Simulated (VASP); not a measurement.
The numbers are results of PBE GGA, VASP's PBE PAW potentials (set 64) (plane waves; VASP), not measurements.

VASP input:

INCAR:
```
SYSTEM = WS2
PREC = Accurate; ENCUT = 300; LREAL = .False.
LASPH = .True.
EDIFF = 1E-6; NELM = 100; ALGO = Normal
LMAXMIX = 6
ISMEAR = 0; SIGMA = 0.272
GGA = PE
ISIF = 2
LWAVE = .False.; LCHARG = .False.
```

POSCAR:
```
WS2
1
    0.0000000000     3.0137210000     3.0137210000
    3.0137210000     0.0000000000     3.0137210000
    3.0137210000     3.0137210000     0.0000000000
W S
1 2
Direct
  0.0012710000  -0.0154540000   0.0054190000
  0.2516430000   0.2585560000   0.2470420000
  0.7470870000   0.7568980000   0.7475390000
```

**KPOINTS**
```
K-points
0
gamma
 8 8 8
0 0 0
```

POTCAR, in this order: W_sv S (PBE.64 set). Program: vasp_std.

At this cut-off the stress carries a Pulay error, which pulls relaxed volumes low. Unless said otherwise, spin-orbit coupling is left out, though it shifts the bands of the heavy elements here.

Problem. Predict the energy per atom (σ→0), pressure, largest force, band gap (on the k-mesh).

Solution. 
* **energy per atom (σ→0)**: -6.987 eV/atom
* **band gap (on the k-mesh)**: none (metal, semimetal or under 0.01 eV)
* **pressure**: -9.54 GPa
* **largest force**: 0.156 eV/Å

OSZICAR:
```
...
DAV:   8    -0.210602058065E+02    0.40113E-01   -0.71328E-01  9717   0.500E+00    0.107E+00
DAV:   9    -0.210376666035E+02    0.22539E-01   -0.11079E-01  9749   0.189E+00    0.231E-01
DAV:  10    -0.210382525223E+02   -0.58592E-03   -0.57497E-03 11152   0.516E-01    0.216E-01
DAV:  11    -0.210381077338E+02    0.14479E-03   -0.25699E-03 10304   0.304E-01    0.570E-02
DAV:  12    -0.210380768087E+02    0.30925E-04   -0.26566E-04  9879   0.906E-02    0.119E-02
DAV:  13    -0.210380833993E+02   -0.65906E-05   -0.13720E-05 10721   0.264E-02    0.523E-03
DAV:  14    -0.210380840216E+02   -0.62230E-06   -0.85715E-07  7000   0.692E-03
   1 F= -.21038084E+02 E0= -.20960482E+02  d E =-.155204E+00
```

The structure was generated: WS2 was put into an ordered model structure, which need not be its known phase. The cell was not relaxed at this level, atoms are displaced from their ideal sites.
